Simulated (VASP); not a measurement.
# ScCd3 in VASP: single point with PBEsol

Aim: the single point of ScCd3 with PBEsol.

Everything below comes from runs of VASP 6.6.1. Logs are shortened: lines on timing, memory, paths and dates and some standing lists are left out, and cuts for length are marked.

### 1 The cell of the first run

The cell holds a repeated cell, 16 atoms: a = 6.259 Å, b = 6.259 Å, c = 9.627 Å, α = 90.00°, β = 90.00°, γ = 120.00°.

### 2 Single point, PBEsol

INCAR

```
SYSTEM = ScCd3
PREC = Accurate
ENCUT = 520
EDIFF = 1E-6
ISMEAR = 0
SIGMA = 0.05
LREAL = Auto
LASPH = .TRUE.
NELM = 100
ALGO = Fast
ISIF = 2
LWAVE = .FALSE.
LCHARG = .FALSE.
GGA = PS
NBANDS = 108
```

KPOINTS

```
regular mesh
0
G
  3 3 2
  0 0 0
```

POSCAR

```
ScCd3
1.0
    6.2591075105      0.0000000000      0.0000000000
   -3.1295537552      5.4205461091      0.0000000000
    0.0000000000      0.0000000000      9.6274002740
Sc Cd
4 12
Direct
    0.3333333333      0.6666666667      0.1250000000
    0.6666666667      0.3333333333      0.3750000000
    0.3333333333      0.6666666667      0.6250000000
    0.6666666667      0.3333333333      0.8750000000
    0.8334542542      0.6669085084      0.1250000000
    0.1665457458      0.8334542542      0.3750000000
    0.3330914916      0.1665457458      0.1250000000
    0.1665457458      0.3330914916      0.3750000000
    0.8334542542      0.1665457458      0.1250000000
    0.6669085084      0.8334542542      0.3750000000
    0.8334542542      0.6669085084      0.6250000000
    0.1665457458      0.8334542542      0.8750000000
    0.3330914916      0.1665457458      0.6250000000
    0.1665457458      0.3330914916      0.8750000000
    0.8334542542      0.1665457458      0.6250000000
    0.6669085084      0.8334542542      0.8750000000
```

Potentials or basis: VASP PAW PBE potentials, release 64 (Sc_sv, Cd).

Started as:

```bash
$ cat potpaw_PBE.64/Sc_sv/POTCAR potpaw_PBE.64/Cd/POTCAR > POTCAR
$ mpirun -np 1 vasp_std > vasp.out
```

OUTCAR:

```text
SYSTEM = ScCd3
   PREC = Accurate
   ENCUT = 520
   EDIFF = 1E-6
   ISMEAR = 0
   LREAL = Auto
   LASPH = .TRUE.
   NELM = 100
   ISIF = 2
   GGA = PS

 ion  position               nearest neighbor table
   1  0.333  0.667  0.125-   6 3.01  12 3.01   8 3.01  14 3.01  10 3.01  16 3.01   7 3.13   5 3.13
                             9 3.13   9 3.13   7 3.13   5 3.13
   2  0.667  0.333  0.375-   9 3.01  15 3.01  11 3.01   5 3.01  13 3.01   7 3.01  10 3.13   8 3.13
                             6 3.13   6 3.13  10 3.13   8 3.13
   3  0.333  0.667  0.625-   6 3.01  12 3.01   8 3.01  14 3.01  10 3.01  16 3.01  13 3.13  11 3.13
                            15 3.13  15 3.13  13 3.13  11 3.13
   4  0.667  0.333  0.875-   9 3.01  15 3.01  11 3.01   5 3.01  13 3.01   7 3.01  16 3.13  14 3.13
                            12 3.13  12 3.13  16 3.13  14 3.13
   5  0.833  0.667  0.125-  10 3.01  16 3.01  12 3.01   6 3.01   2 3.01   4 3.01   9 3.13   7 3.13
                             1 3.13   1 3.13   9 3.13   7 3.13
   6  0.167  0.833  0.375-   7 3.01  13 3.01  11 3.01   5 3.01   1 3.01   3 3.01   8 3.13  10 3.13
                             2 3.13   2 3.13   8 3.13  10 3.13
   7  0.333  0.167  0.125-   8 3.01  14 3.01  12 3.01   6 3.01   2 3.01   4 3.01   9 3.13   5 3.13
                             1 3.13   1 3.13   9 3.13   5 3.13
   8  0.167  0.333  0.375-   7 3.01  13 3.01   9 3.01  15 3.01   1 3.01   3 3.01   6 3.13  10 3.13
                             2 3.13   2 3.13   6 3.13  10 3.13
   9  0.833  0.167  0.125-  10 3.01  16 3.01  14 3.01   8 3.01   2 3.01   4 3.01   5 3.13   7 3.13
[... 22 lines left out ...]
 A1 = (   6.2591075105,   0.0000000000,   0.0000000000)
 A2 = (  -3.1295537552,   5.4205461091,   0.0000000000)
 A3 = (   0.0000000000,   0.0000000000,   9.6274002740)

Analysis of symmetry for initial positions (statically):
=====================================================================
 Subroutine PRICEL returns following result:

  LATTYP: Found a hexagonal cell.
 ALAT       =     6.2591075105
 C/A-ratio  =     0.7690713299

  Lattice vectors:

 A1 = (   6.2591075105,   0.0000000000,   0.0000000000)
 A2 = (  -3.1295537552,   5.4205461091,   0.0000000000)
 A3 = (   0.0000000000,   0.0000000000,   4.8137001370)

   2 primitive cells build up your supercell.

 Routine SETGRP: Setting up the symmetry group for a
 hexagonal supercell.

 Subroutine GETGRP returns: Found 24 space group operations
 (whereof 12 operations were pure point group operations)
 out of a pool of 24 trial point group operations.

The static configuration has the point symmetry D_3d.
 The point group associated with its full space group is D_6h.

Analysis of symmetry for dynamics (positions and initial velocities):
=====================================================================
 Subroutine PRICEL returns following result:

  LATTYP: Found a hexagonal cell.
 ALAT       =     6.2591075105
 C/A-ratio  =     0.7690713299

  Lattice vectors:

 A1 = (   6.2591075105,   0.0000000000,   0.0000000000)
 A2 = (  -3.1295537552,   5.4205461091,   0.0000000000)
 A3 = (   0.0000000000,   0.0000000000,   4.8137001370)

   2 primitive cells build up your supercell.

 Routine SETGRP: Setting up the symmetry group for a
 hexagonal supercell.

 Subroutine GETGRP returns: Found 24 space group operations
 (whereof 12 operations were pure point group operations)
 out of a pool of 24 trial point group operations.

The dynamic configuration has the point symmetry D_3d.
 The point group associated with its full space group is D_6h.

 Subroutine INISYM returns: Found 24 space group operations
 (whereof 12 operations are pure point group operations),
 and found     2 'primitive' translations

----------------------------------------------------------------------------------------

                                     Primitive cell

  volume of cell :     163.3182

  direct lattice vectors                    reciprocal lattice vectors
     6.259107510  0.000000000  0.000000000     0.159767187  0.092241628  0.000000000
    -3.129553755  5.420546109  0.000000000     0.000000000  0.184483257  0.000000000
     0.000000000  0.000000000  4.813700137     0.000000000  0.000000000  0.207740402

  length of vectors
     6.259107510  6.259107510  4.813700137     0.184483257  0.184483257  0.207740402

  position of ions in fractional coordinates (direct lattice)
     0.333333333  0.666666667  0.250000000
     0.666666667  0.333333333  0.750000000
     0.833454254  0.666908508  0.250000000
     0.166545746  0.833454254  0.750000000
     0.333091492  0.166545746  0.250000000
     0.166545746  0.333091492  0.750000000
     0.833454254  0.166545746  0.250000000
     0.666908508  0.833454254  0.750000000

  ion indices of the primitive-cell ions
   primitive index   ion index
                 1           1
                 2           2
                 3           5
                 4           6
                 5           7
                 6           8
                 7           9
                 8          10

----------------------------------------------------------------------------------------

 KPOINTS: regular mesh

Automatic generation of k-mesh.
 Grid dimensions read from file:
 generate k-points for:    3    3    2

 Generating k-lattice:

  Cartesian coordinates                     Fractional coordinates (reciprocal lattice)
     0.053255729  0.030747209  0.000000000     0.333333333  0.000000000  0.000000000
     0.000000000  0.061494419  0.000000000     0.000000000  0.333333333  0.000000000
     0.000000000  0.000000000  0.051935100     0.000000000  0.000000000  0.500000000

  Length of vectors
     0.061494419  0.061494419  0.051935100

  Shift w.r.t. Gamma in fractional coordinates (k-lattice)
     0.000000000  0.000000000  0.000000000

 Subroutine IBZKPT returns following result:
 ===========================================

 Found      6 irreducible k-points:

 Following reciprocal coordinates:
            Coordinates               Weight
  0.000000  0.000000  0.000000      1.000000
  0.333333 -0.000000  0.000000      6.000000
  0.333333  0.333333  0.000000      2.000000
  0.000000  0.000000  0.500000      1.000000
  0.333333 -0.000000  0.500000      6.000000
  0.333333  0.333333  0.500000      2.000000
   k-points           NKPTS =      6   k-points in BZ     NKDIM =      6   number of bands    NBANDS=    108
   number of dos      NEDOS =    301   number of ions     NIONS =     16
   total plane-waves  NPLWV = 165888
   dimension x,y,z NGX =    48 NGY =   48 NGZ =   72
   dimension x,y,z NGXF=    96 NGYF=   96 NGZF=  144
   ions per type =               4  12
   NGX,Y,Z   is equivalent  to a cutoff of  12.75, 12.75, 12.43 a.u.
   NGXF,Y,Z  is equivalent  to a cutoff of  25.50, 25.50, 24.87 a.u.
 SYSTEM =  ScCd3
   PREC   = accura    normal or accurate (medium, high low for compatibility)
   ISTART =      0    job   : 0-new  1-cont  2-samecut
   ICHARG =      2    charge: 1-file 2-atom 10-const
   ISPIN  =      1    spin polarized calculation?
   LNONCOLLINEAR =      F non collinear calculations
   LSORBIT =      F    spin-orbit coupling
   LASPH  =      T    aspherical Exc in radial PAW
   ENCUT  =  520.0 eV  38.22 Ry    6.18 a.u.  11.64 11.64 17.90*2*pi/ulx,y,z
   NELM   =    100;   NELMIN=  2; NELMDL= -5     # of ELM steps
   EDIFF  = 0.1E-05   stopping-criterion for ELM
   LREAL  =      T    real-space projection
   EDIFFG = 0.1E-04   stopping-criterion for IOM
   NSW    =      0    number of steps for IOM
   IBRION =     -1    ionic relax: 0-MD 1-quasi-New 2-CG
   NFREE  =      0    steps in history (QN), initial steepest desc. (CG)
   ISIF   =      2    stress and relaxation
   ISYM   =      2    0-nonsym 1-usesym 2-fastsym
   POTIM  = 0.5000    time-step for ionic-motion
   TEBEG  =    0.0;   TEEND  =   0.0 temperature during run
   PSTRESS=    0.0 pullay stress
   NELECT =     188.0000    total number of electrons
   NUPDOWN=      -1.0000    fix difference up-down
   EMIN   =  10.00;   EMAX   =-10.00  energy-range for DOS
   EFERMI =   0.00;   METHOD = LEGACY
   ISMEAR =     0;   SIGMA  =   0.05  broadening in eV -4-tet -1-fermi 0-gaus
   EFERMI_NEDOS =   21; number of points for ismear=-14 and -15
   IALGO  =     68    algorithm
   IMIX   =      4    mixing-type and parameters
     AMIX     =   0.40;   BMIX     =  1.00
     AMIX_MAG =   1.60;   BMIX_MAG =  1.00
  volume/ion in A,a.u.               =      20.41       137.77
  Fermi-wavevector in a.u.,A,eV,Ry     =   1.361777  2.573385 25.231137  1.854436
  Thomas-Fermi vector in A             =   2.488324
   LORBIT       =      0    0 simple, 1 ext, 2 COOP (PROOUT), +10 PAW based schemes
   GGA     = PS    functional components
   LHFCALC =     F    Hartree Fock is set to
   AEXX    =    0.0000 exact exchange contribution
   IVDW    =     0    specifies the selected vdW correction
   LEPSILON=     F    determine dielectric tensor
   LRPA    =     F    only Hartree local field effects (RPA)
 non-spin polarized calculation
 RMM-DIIS sequential band-by-band and
 Gauss-broadening in eV      SIGMA  =   0.05
  energy-cutoff  :      520.00
  volume of cell :      326.64
 maximum number of plane-waves:      8814
 NGX is ok and might be reduce to    48
   NGX = 23   NGY = 23   NGZ = 35

 number of electron     187.9999975 magnetization

 Free energy of the ion-electron system (eV)
  ---------------------------------------------------
  ext. energy  EPLUGINS =         0.00000000
  ---------------------------------------------------
  free energy    TOTEN  =       -45.04964798 eV

  energy without entropy =      -45.03217807  energy(sigma->0) =      -45.04091302

 E-fermi :   3.4971     XC(G=0): -11.3362

 val. band max:        3.4679649924   @ k =   0.3333  -0.0000   0.0000
 cond. band min:       3.5387692551   @ k =   0.0000   0.0000   0.5000
 fundamental gap:      0.0708042627
 Fermi energy:         3.4970711957

 k-point     1 :       0.0000    0.0000    0.0000
  band No.  band energies     occupation
      1     -46.1561      2.00000
      2     -46.1554      2.00000
      3     -46.1554      2.00000
      4     -46.1549      2.00000
      5     -24.9882      2.00000
      6     -24.9873      2.00000
[... 643 lines left out ...]
    105       5.1553      0.00000
    106       5.1558      0.00000
 [bands above 106 left out]

------------------------ aborting loop because EDIFF is reached ----------------------------------------

  FORCE on cell =-STRESS in cart. coord.  units (eV):
  Direction    XX          YY          ZZ          XY          YZ          ZX
  --------------------------------------------------------------------------------------
  -------------------------------------------------------------------------------------
  Total        1.3415720      1.3415720     -1.8868046      0.0000000      0.0000000      0.0000000
  in kB        6.5805179      6.5805179     -9.2549277      0.0000000      0.0000000      0.0000000
  external PRESSURE =       1.3020360 kB  Pullay stress =       0.0000000 kB

 VOLUME and BASIS-vectors are now :
 -----------------------------------------------------------------------------
  energy-cutoff  :      520.00
  volume of cell :      326.64
      direct lattice vectors                 reciprocal lattice vectors
     6.259107510  0.000000000  0.000000000     0.159767187  0.092241628  0.000000000
    -3.129553755  5.420546109  0.000000000     0.000000000  0.184483257  0.000000000
     0.000000000  0.000000000  9.627400274     0.000000000  0.000000000  0.103870201

 POSITION                                       TOTAL-FORCE (eV/Angst)
 -----------------------------------------------------------------------------------
     -0.00000      3.61370      1.20343        -0.000000      0.000000     -0.000000
      3.12955      1.80685      3.61028         0.000000      0.000000     -0.000000
     -0.00000      3.61370      6.01713         0.000000      0.000000     -0.000000
      3.12955      1.80685      8.42398         0.000000      0.000000     -0.000000
      3.12955      3.61501      1.20343         0.000000      0.056311      0.000000
     -1.56591      4.51778      3.61028        -0.048767      0.028155     -0.000000
[... 8 lines left out ...]
      4.69547      0.90277      6.01713         0.048767     -0.028155     -0.000000
      1.56591      4.51778      8.42398         0.048767      0.028155     -0.000000
 -----------------------------------------------------------------------------------
    total drift:                                0.000000     -0.000000      0.000000

  FREE ENERGIE OF THE ION-ELECTRON SYSTEM (eV)
  ---------------------------------------------------
  free  energy   TOTEN  =       -45.0496479769 eV

  energy  without entropy=      -45.0321780729  energy(sigma->0) =      -45.04091302
```

It took 4.9 min on 1 thread of Intel Xeon 6975P-C (Granite Rapids), shared host; peak memory 0.47 GiB.

What came out:

```yaml
Free_energy: -45.0496 eV
Pressure: 0.1 GPa
Largest_force: 0.056 eV/Å
Band_gap_on_the_k_mesh: zero (bands 94 and 95 overlap by 1.20 eV)
```

Forces in eV/Å, atoms in the order of the input:
```
Sc   0.000  0.000  0.000
Sc   0.000  0.000  0.000
Sc   0.000  0.000  0.000
Sc   0.000  0.000  0.000
Cd   0.000  0.056  0.000
Cd  -0.049  0.028  0.000
Cd  -0.049 -0.028  0.000
Cd   0.000 -0.056  0.000
Cd   0.049 -0.028  0.000
Cd   0.049  0.028  0.000
Cd   0.000  0.056  0.000
Cd  -0.049  0.028  0.000
Cd  -0.049 -0.028  0.000
Cd   0.000 -0.056  0.000
Cd   0.049 -0.028  0.000
Cd   0.049  0.028  0.000
```

Caveat: the k points lie up to 0.39 Å⁻¹ apart, too coarse for converged energies and pressures of a metal; the PAW data sets were made with another functional, which shifts forces and pressure a little.
